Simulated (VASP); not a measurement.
Here is the system:

```xyz
2
Lattice="1.7915 -3.1029 0.0000 1.7915 3.1029 0.0000 0.0000 0.0000 5.5348" Properties=species:S:1:pos:R:3 pbc="T T T"
Er     1.7915     1.0343     1.3837
Er     1.7915    -1.0343     3.9511
```

Calculation: PBE GGA, VASP's PBE PAW potentials (set 64) (plane waves; VASP). Numerical set-up: 480 eV cut-off, 12×12×6 Γ-centred mesh, first-order Methfessel-Paxton smearing of 0.10 eV, potentials Er_3.

The 4f electrons are frozen in the core of the lanthanide potential, so 4f levels, which can set the real gap, and their magnetism are missing.

### Question
What does the run give for the energy per atom (σ→0), largest force, band gap (on the k-mesh) with the smallest direct gap where there is one?

### Answer

- band gap (on the k-mesh) = none (metal, semimetal or under 0.01 eV)
- energy per atom (σ→0) = -4.455 eV/atom
- largest force = 0.885 eV/Å

The absolute energy has meaning only against runs of the same code, potentials and settings.

The compound is Er in the hcp structure. This cell was strained or had an atom moved on purpose.
